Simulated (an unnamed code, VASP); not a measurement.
# Cross-check of TiSe2 between VASP and the unnamed code, part 2 of 2

Wanted: the spread between two codes on one cell, functional and k mesh. The cell is taken from a series of runs on this material, whose earlier steps may have relaxed, scaled, displaced or heated it; both programs get it as it stands.

VASP 6.6.1 and the unnamed code.

So far: The starting structure; VASP: zone-centre phonons, PBEsol.

### 3. The unnamed code: zone-centre phonons, PBEsol

Level of this step: the unnamed code beside VASP: Kohn-Sham DFT, plane waves, PBEsol (unnamed code).

The unnamed code runs on its PAW soft_1 files.

The same cell, functional, mesh and smearing now go to the unnamed code, which takes its cutoff from its data sets.

The input, input.yaml:

```yaml
crystal:
  lattice:
    - [3.5006803151, 0.0, 0.0]
    - [-1.7503401575, 3.0316780834, 0.0]
    - [0.0, 0.0, 29.9272]
  atoms:
    - { symbol: Ti, position: [0.0, 0.0, 0.3341441899] }
    - { symbol: Se, position: [0.3333333333, 0.6666666667, 0.3854631544] }
    - { symbol: Se, position: [0.6666666667, 0.3333333333, 0.2828252254] }
  periodic: [true, true, false]
kpoints:
  mp_grid: { grid: [15, 15, 1] }
hamiltonian:
  xc: pbesol
  pseudopotentials: { kind: paw, paw: { folder: soft_1 }, xc_functional: pbe }
scf:
  occupations: { method: methfessel_paxton, width: 0.2 }
output:
  eigenvalues: true
phonons:
  method: dfpt
```

Command:

```bash
$ dft run input.yaml --threads 4 --pin off --max-ram 16384MiB --backend cpu --events-out ev --progress --plain --runs-dir out
```

Numbers of over 12 decimals in the logs are rounded to 6 here.

Log:

```text
Warning: crystal.symmetry: narrowed to the stabiliser of the run's FFT grids — unitary ops 12 → 6. A phonons.method: dfpt run fills in the rows of the dynamical matrix that it does not solve by its symmetry operations, which is exact only for operations that map its FFT grids onto themselves: filled in by any other, the frequencies could depend on the order in which like atoms are typed, or, by more than the grids' own error, on where the crystal sits among the grids' points. Excluded: 6 operations. The run can therefore solve more perturbations, solve them on more k-points, or both, and cost more. [rest of the remark cut]
Engine: dft, aarch64-unknown-linux-gnu
Pseudopotentials: kind: paw
Pseudopotential: Ti, paw, valence charge 12, recommended cutoff 420 eV (normal), soft_1/Ti.paw
Pseudopotential: Se, paw, valence charge 16, recommended cutoff 420 eV (normal), soft_1/Se.paw
Functional definition: PBEsol
  exchange = pbesol_x
  correlation = pbesol_c
Crystal: 3 atoms, lattice volume = 317.615 Å³
Basis set: ecut = 420 eV, 6191 PW (Γ), exchange–correlation on 48×48×432 points (8 copies of the dense FFT grid, shifted against one another)
Bands: 27, of which v1, the nominal top of the filled ones, is band 22 counted from 1 (21 counted from 0)
Symmetry: 12 space group operations
k-points: 64 of 225 (irreducible under 2 space group operations, time reversal used)
Non-local potential: Ti, projectors of the file, l = 0: 3, l = 1: 2, l = 2: 3, l = 3: 1
Non-local potential: Se, projectors of the file, l = 0: 2, l = 1: 2, l = 2: 3, l = 3: 1
PAW form: soft (Blöchl's): semilocal exchange-correlation on the pseudo side does not see the compensation charge
PAW frozen core: Ti, regenerated for the run's functional, and the local potential with it (the file was generated under x = pbe(κ = 0.804, μ = 0.219515), c = pbe(β = 0.066725))
PAW frozen core: Se, regenerated for the run's functional, and the local potential with it (the file was generated under x = pbe(κ = 0.804, μ = 0.219515), c = pbe(β = 0.066725))
PAW one-centre angular grid: Ti, 590 points (default); XC on 64 Gauss nodes
PAW one-centre angular grid: Se, 590 points (default); XC on 64 Gauss nodes
Initial density: superposition of atomic densities (neutral atoms: chi_scale 0, normalization atom)
Initial wavefunctions: pseudopotential atomic-orbital guess
Functional: x = pbesol(κ = 0.804, μ = 0.123457), c = pbesol(β = 0.046)
SCF iter   1: F=—  HF=-13326.244856 eV  |F-HF|=—  |Δ(HF+E_count)|=         —  Δρ=2.31e-2  dr2=2.09e0  ethr=3.10e-3  ⟨swp⟩=11.4  Hψ=10082  notcnv=0
preconditioner: auto → LDOS  [insulator: Δε(μ)=0.207 eV  Ē_g=7.683 eV  σ=0.200 eV  W_gap=0.66  n_scr=18 (ndim 8)  ℏωp=8.3 eV  f_vac=0.765  D(μ)=0.44/eV (n_scr^D=4)  ε∞_Penn≈2.2  β→1.0]
SCF iter   2: F=—  HF=-13326.811892 eV  |F-HF|=—  |Δ(HF+E_count)|=   5.67e-1  S|Δr|=    0.00e0  Δρ=3.60e-2  dr2=5.28e0  ethr=3.10e-3  ⟨swp⟩=4.1  Hψ=4855  notcnv=0  defer=6  recentre
SCF iter   3: F=—  HF=-13325.739572 eV  |F-HF|=—  |Δ(HF+E_count)|=    1.07e0  S|Δr|=    0.00e0  Δρ=1.02e-2  dr2=5.00e-1  ethr=3.10e-3  ⟨swp⟩=3.8  Hψ=4389  notcnv=0  defer=7
SCF iter   4: F=—  HF=-13325.674142 eV  |F-HF|=—  |Δ(HF+E_count)|=   6.54e-2  S|Δr|=    0.00e0  Δρ=2.24e-3  dr2=1.74e-2  ethr=1.14e-3  ⟨swp⟩=2.7  Hψ=2899  notcnv=0  defer=6
SCF iter   5: F=—  HF=-13325.667553 eV  |F-HF|=—  |Δ(HF+E_count)|=   6.59e-3  S|Δr|=    0.00e0  Δρ=3.23e-4  dr2=1.89e-4  ethr=3.94e-5  ⟨swp⟩=3.0  Hψ=2952  notcnv=0  defer=6
SCF iter   6: F=—  HF=-13325.667603 eV  |F-HF|=—  |Δ(HF+E_count)|=   5.04e-5  S|Δr|=    0.00e0  Δρ=4.44e-5  dr2=8.27e-6  ethr=4.30e-7  ⟨swp⟩=3.3  Hψ=3451  notcnv=0  defer=6
SCF iter   7: F=—  HF=-13325.667598 eV  |F-HF|=—  |Δ(HF+E_count)|=   4.45e-6  S|Δr|=    0.00e0  Δρ=1.12e-5  dr2=6.00e-7  ethr=1.88e-8  ⟨swp⟩=2.9  Hψ=3415  notcnv=0  defer=6
SCF iter   8: F=—  HF=-13325.667656 eV  |F-HF|=—  |Δ(HF+E_count)|=   5.80e-5  S|Δr|=    0.00e0  Δρ=1.98e-6  dr2=2.46e-8  ethr=1.36e-9  ⟨swp⟩=3.5  Hψ=3798  notcnv=0  defer=6
SCF iter   9: F=—  HF=-13325.667656 eV  |F-HF|=—  |Δ(HF+E_count)|=   2.90e-8  S|Δr|=    0.00e0  Δρ=3.61e-7  dr2=1.23e-9  ethr=5.59e-11  ⟨swp⟩=3.0  Hψ=3593  notcnv=0  defer=6
SCF iter  10: F=—  HF=-13325.667656 eV  |F-HF|=—  |Δ(HF+E_count)|=   5.21e-9  S|Δr|=    0.00e0  Δρ=8.93e-8  dr2=2.94e-11  ethr=2.79e-12  ⟨swp⟩=3.7  Hψ=3546  notcnv=0  defer=6
SCF iter  11: F=-13325.667656 eV  HF=-13325.667656 eV  |F-HF|=7.64e-11  |Δ(HF+E_count)|=   1.84e-9  S|Δr|=    0.00e0  Δρ=1.83e-8  dr2=1.11e-12  ethr=1.00e-12  ⟨swp⟩=13.3  Hψ=11680  notcnv=0
SCF 1 converged in 11 iterations: F = -13325.667656 eV  dr2 = 1.11e-12
  greatest PAW one-centre occupation: 1.000 electrons in one spin orbital (limit 2), on the Se atom at site 2 (counted from 0), in its partial waves of l = 2
DFPT response loops at Γ: preconditioner auto → none (partly filled bands, converged f_vac=0.773); β = 0.50; Broyden in place of MSR1
SCF converged after 11 iterations
Stability not checked: this state was not tested for a lower state beside it, because cold or Methfessel-Paxton smearing, or corrected tetrahedra, fill the levels in a way that the test cannot read (fill_not_monotonic; see scf.lower_state_search)
Free energy (F): -13325.667656 eV
Harris-Foulkes:  -13325.667656 eV  (|F-HF|=7.64e-11)
Internal energy: -13325.668972 eV  (E = F + TS)
E sigma→0 (E₀):  -13325.667985 eV
Entropy (-TS):   0.001316 eV (0.439 meV/atom)
Fermi energy:    -5.350994 eV
--- Per-component energies (eV) ---
  E_band       = -1579.352041
  E_kinetic    = 501.198515
  E_local      = -103144.183301  (includes V_loc(G=0)·N_el)
  E_nonlocal   = -644.726848
  E_hartree    = 51292.272874
  E_xc         = -284.664089
  E_vxc        = -325.938641  (∫ρ·V_xc dr)
  E_paw        = -5188.826145  (= ΣΔE_a)
  E_vpaw       = -550.246696  (= ΣTr[D̂ρ^β])
  E_aug_tail   = -0.000803  (compensation charges beyond the density's cutoff)
  E_ewald      = 44141.104536
  E_core_change = 2.156288  (= ΣΔE_core)
  E_smearing   = 0.001316  (= −TS)
  E_closure    = 0.000000  (closes the sum)
  Σ components = -13325.667656   (vs F -13325.667656, Δ=0.00e0)
--- Band table (eV; the first three rows and the last of 64) ---
  k-point 0: bands = [... 18 lower, -7.5563, -6.7899, -4.8769, -4.8769, -4.7907, -4.7907, -4.5246, -1.6876, ... 1 higher]
  k-point 1: bands = [... 18 lower, -7.5419, -6.5981, -5.5014, -5.2774, -4.7264, -4.4166, -4.2730, -1.9766, ... 1 higher]
  k-point 2: bands = [... 18 lower, -7.5069, -6.4603, -6.3230, -5.6917, -4.8003, -4.0869, -4.0276, -2.4683, ... 1 higher]
  k-point 63: bands = [... 18 lower, -8.2064, -7.9991, -7.7600, -7.0096, -4.4627, -3.9867, -3.6783, -2.7688, ... 1 higher]
--- Phonons (Γ-DFPT): 6 representative perturbations + reference, on 64 of 225 k-points (Σ response iterations 33) ---
  ASR residual: 3.138e-5 → 0.000e0 eV/Å²; symmetrization residual: 1.166e-5 eV/Å²
  The last average, over the group as it would stand without the narrowing to the FFT grids, took up to 2.883e-6 eV/Å² of the zone centre's force constants
  ASR residual per site (eV/Å²): 3.14e-5 1.80e-5 1.15e-5
  Γ frequencies (cm⁻¹): 0.00 0.00 0.00 131.77 131.77 137.07 137.07 191.86 301.25
  non-analytic LO–TO correction: not included (Born effective charges unavailable; polar crystals: no LO–TO splitting at Γ)
```

Run time: 3.8 min. Hardware: 4 threads of Arm Neoverse N1, shared host; peak memory 2 GiB.

### 4. Comparison

Known differences besides the potentials themselves: the unnamed code cuts the interaction across the vacuum, VASP repeats the sheet without a dipole correction; the data sets hold 44 valence electrons in the unnamed code (on its PAW soft_1 files) and 24 in VASP; the cutoff is 420 eV in the unnamed code and 500 eV in VASP; the unnamed code makes its cores anew for this functional, VASP keeps those of its PBE data sets. Total energies have different zeros and are not compared.

Both answers:

| quantity | unnamed code | VASP | difference |
| --- | --- | --- | --- |
| optical mode 1 to 2 (cm⁻¹) | 131.8 | 135.0 | -2.39 % |
| optical mode 3 to 4 (cm⁻¹) | 137.1 | 137.7 | -0.43 % |
| optical mode 5 (cm⁻¹) | 191.9 | 192.1 | -0.13 % |
| optical mode 6 (cm⁻¹) | 301.2 | 302.2 | -0.32 % |

Modes are paired by rising frequency, not by their patterns, so a pair may set unlike modes beside each other; they are those without the splitting of longitudinal modes. Where the cell holds vacuum, a pressure given here is an average over it and none of the material.

### 5. What came out

| Property | Result |
| --- | --- |
| r.m.s. difference of the optical zone-centre modes, each program's sorted by frequency (zone-centre phonons, PBEsol) | 1.9 cm⁻¹ |
| difference in optical mode 1 to 2 (zone-centre phonons, PBEsol) | -2.4 % |

In words: The r.m.s. difference of the optical zone-centre modes, each program's sorted by frequency is 1.9 cm⁻¹ (zone-centre phonons, PBEsol). The data sets hold unlike numbers of valence electrons (44 in the unnamed code and 24 in VASP), so part of the differences may come from the potentials. Among the rows given in per cent, the largest difference of the zone-centre phonons, PBEsol pair is in optical mode 1 to 2, -2.4 %. How closely two codes agree says nothing of how well the functional describes the real material.

[Lines on the potential files, build, host, timing and source positions are cut from VASP's logs without a mark.]

[Logs are printed without paths, hosts, clocks, repeated set-up lines and the standing remarks that a program may print on its own settings, such as how far it seeks lower states.]

[Hosts, paths, dates, database ids (printed as entryN), source tags and the programs' standing remarks are cut or masked in the printed files.]

[VASP runs that did not converge can be left out without a line of their own.]
